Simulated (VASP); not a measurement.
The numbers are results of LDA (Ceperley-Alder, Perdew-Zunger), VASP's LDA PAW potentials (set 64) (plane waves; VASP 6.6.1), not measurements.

Input for VASP

**INCAR**
```
# general
SYSTEM =PdS
PREC   =Accurate
ENCUT  =400   # plane-wave cut-off (eV)
LREAL  =Auto   # projection in real space or not
LASPH  =T   # aspherical one-centre terms

# electronic loop
EDIFF  =1E-7
NELM   =100
ALGO   =Normal
LMAXMIX=4   # l cut-off of mixed one-centre charges

# smearing
ISMEAR =-5   # tetrahedra, Bloechl

# ions
ISIF   =2

# output
LWAVE  =F
LCHARG =T
LORBIT =11   # lm-projected
NEDOS  =601

# other
LEFG   =T
```

**POSCAR**
```
PdS
13.0485450
  0.4867185283   0.0000000001   0.0000000000
 -0.0000000001   0.4867185283   0.0000000000
  0.0000000000   0.0000000000   0.4999999827
Pd S
8 8
direct
  0.0000000000   0.5000000000   0.0000000000
  0.5000000000   0.0000000000   0.5000000000
  0.0000000000   0.0000000000   0.2500000000
  0.0000000000   0.0000000000   0.7500000000
  0.4712612785   0.2582104223   0.0000000000
  0.5287387215   0.7417895777   0.0000000000
  0.7417895777   0.4712612785   0.5000000000
  0.2582104223   0.5287387215   0.5000000000
  0.1945071348   0.3066958767   0.2281500140
  0.8054928652   0.6933041233   0.2281500140
  0.6933041233   0.1945071348   0.7281500140
  0.3066958767   0.8054928652   0.7281500140
  0.8054928652   0.6933041233   0.7718499860
  0.1945071348   0.3066958767   0.7718499860
  0.3066958767   0.8054928652   0.2718499860
  0.6933041233   0.1945071348   0.2718499860
```

File KPOINTS:
```
Automatic mesh
0
Gamma
4 4 4
0 0 0
```

POTCAR, in this order: Pd S (LDA.64 set). Program: vasp_std.

Output of the run:

### OSZICAR
```
       N       E                     dE             d eps       ncg     rms          rms(c)
DAV:   1     0.736115950431E+03    0.73612E+03   -0.53509E+04  2736   0.128E+03
DAV:   2    -0.456159449372E+02   -0.78173E+03   -0.74345E+03  3016   0.303E+02
DAV:   3    -0.993970949544E+02   -0.53781E+02   -0.52090E+02  3208   0.760E+01
DAV:   4    -0.100705683443E+03   -0.13086E+01   -0.13020E+01  3024   0.130E+01
DAV:   5    -0.100739714997E+03   -0.34032E-01   -0.34013E-01  3088   0.200E+00    0.371E+01
DAV:   6    -0.973354278489E+02    0.34043E+01   -0.20250E+01  2864   0.243E+01    0.202E+01
DAV:   7    -0.968090220102E+02    0.52641E+00   -0.42320E+00  2840   0.129E+01    0.110E+01
DAV:   8    -0.966498745088E+02    0.15915E+00   -0.47797E-01  3004   0.446E+00    0.166E+00
DAV:   9    -0.966185872308E+02    0.31287E-01   -0.13954E-01  2896   0.287E+00    0.787E-01
DAV:  10    -0.966169055699E+02    0.16817E-02   -0.27084E-02  2872   0.101E+00    0.513E-01
DAV:  11    -0.966166523005E+02    0.25327E-03   -0.27381E-03  3048   0.311E-01    0.194E-01
DAV:  12    -0.966166049800E+02    0.47321E-04   -0.94263E-04  3008   0.274E-01    0.942E-02
DAV:  13    -0.966165509050E+02    0.54075E-04   -0.16289E-04  2988   0.121E-01    0.636E-02
DAV:  14    -0.966165500666E+02    0.83841E-06   -0.34745E-05  3008   0.275E-02    0.218E-02
DAV:  15    -0.966165497220E+02    0.34457E-06   -0.46507E-06  2956   0.144E-02    0.547E-03
DAV:  16    -0.966165495892E+02    0.13283E-06   -0.85586E-07  2984   0.759E-03    0.167E-03
DAV:  17    -0.966165495869E+02    0.22792E-08   -0.80233E-08  1516   0.187E-03
   1 F= -.96616550E+02 E0= -.96616550E+02  d E =0.000000E+00
```

OUTCAR:
```
------------------------ aborting loop because EDIFF is reached ----------------------------------------
  FORCE on cell =-STRESS in cart. coord.  units (eV):
  Direction    XX          YY          ZZ          XY          YZ          ZX
  --------------------------------------------------------------------------------------
  Total       -0.0084163     -0.0084163      0.0795361     -0.0000000      0.0000000      0.0000000
  in kB       -0.0512410     -0.0512410      0.4842424     -0.0000002      0.0000000      0.0000000
  external PRESSURE =       0.1272534 kB  Pullay stress =       0.0000000 kB
  volume of cell :      263.16
      direct lattice vectors                 reciprocal lattice vectors
     6.350968619  0.000000002  0.000000000     0.157456297  0.000000000  0.000000000
    -0.000000002  6.350968619  0.000000000    -0.000000000  0.157456297  0.000000000
     0.000000000  0.000000000  6.524272275     0.000000000  0.000000000  0.153273799
  FREE ENERGIE OF THE ION-ELECTRON SYSTEM (eV)
  ---------------------------------------------------
  free  energy   TOTEN  =       -96.6165495869 eV

  energy  without entropy=      -96.6165495869  energy(sigma->0) =      -96.61654959

 total charge

# of ion       s       p       d       tot
------------------------------------------
    1        0.558   0.624   8.584   9.767
    2        0.558   0.624   8.584   9.767
    3        0.522   0.592   8.537   9.650
    4        0.522   0.592   8.537   9.650
    5        0.528   0.592   8.542   9.662
    6        0.528   0.592   8.542   9.662
    7        0.528   0.592   8.542   9.662
    8        0.528   0.592   8.542   9.662
    9        1.336   2.320   0.000   3.656
   10        1.336   2.320   0.000   3.656
   11        1.336   2.320   0.000   3.656
   12        1.336   2.320   0.000   3.656
   13        1.336   2.320   0.000   3.656
   14        1.336   2.320   0.000   3.656
   15        1.336   2.320   0.000   3.656
   16        1.336   2.320   0.000   3.656
--------------------------------------------------
tot         14.964  23.359  68.409 106.732

 Electric field gradients after diagonalization (V/A^2)
 (convention: |V_zz| > |V_xx| > |V_yy|)
----------------------------------------------------------------------
 ion       V_xx      V_yy      V_zz     asymmetry (V_yy - V_xx)/ V_zz
----------------------------------------------------------------------
   1     -90.879   -10.622   101.502       0.791
   2     -90.879   -10.622   101.502       0.791
   3     -34.702   -34.702    69.405       0.000
   4     -34.702   -34.702    69.405       0.000
   5     -30.131   -26.409    56.540       0.066
   6     -30.131   -26.409    56.540       0.066
   7     -30.131   -26.409    56.540       0.066
   8     -30.131   -26.409    56.540       0.066
   9      27.801    12.811   -40.612       0.369
  10      27.801    12.811   -40.612       0.369
  11      27.801    12.811   -40.612       0.369
  12      27.801    12.811   -40.612       0.369
  13      27.801    12.811   -40.612       0.369
  14      27.801    12.811   -40.612       0.369
  15      27.801    12.811   -40.612       0.369
  16      27.801    12.811   -40.612       0.369
```
(Selected blocks of OUTCAR.)

**OUTCAR**
```
 val. band max:        7.3038409225   @ k =   0.0000   0.0000   0.5000

 cond. band min:       7.3320023340   @ k =   0.0000   0.0000   0.0000


 Fermi energy:         7.3138109259

 k-point     1 :       0.0000    0.0000    0.0000
  band No.  band energies     occupation
      1      -7.3521      2.00000
      2      -5.9774      2.00000
      3      -5.9539      2.00000
      4      -5.9539      2.00000
      5      -5.8201      2.00000
      6      -5.4258      2.00000
      7      -5.4258      2.00000
      8      -5.2145      2.00000
      9       0.2291      2.00000
     10       0.5140      2.00000
     11       0.5401      2.00000
     12       1.4766      2.00000
     13       1.4766      2.00000
     14       1.5145      2.00000
     15       1.6293      2.00000
     16       1.6948      2.00000
     17       1.6948      2.00000
     18       1.7652      2.00000
     19       1.8520      2.00000
     20       1.8554      2.00000
     21       1.8554      2.00000
     22       1.8744      2.00000
     23       2.3425      2.00000
     24       2.7597      2.00000
     25       2.7597      2.00000
     26       2.9041      2.00000
     27       4.0102      2.00000
     28       4.0466      2.00000
     29       4.0466      2.00000
     30       4.2455      2.00000
     31       4.2853      2.00000
     32       4.3402      2.00000
     33       4.3843      2.00000
     34       4.3858      2.00000
     35       4.3858      2.00000
     36       4.6025      2.00000
     37       4.6754      2.00000
     38       4.7685      2.00000
     39       4.7685      2.00000
     40       4.8481      2.00000
     41       5.1070      2.00000
     42       5.1158      2.00000
     43       5.1158      2.00000
     44       5.1814      2.00000
     45       5.2255      2.00000
     46       5.2773      2.00000
     47       5.3399      2.00000
     48       5.3399      2.00000
     49       5.5304      2.00000
     50       5.9446      2.00000
     51       5.9822      2.00000
...
```

The compound is PdS in the sg84 structure. It was relaxed first.
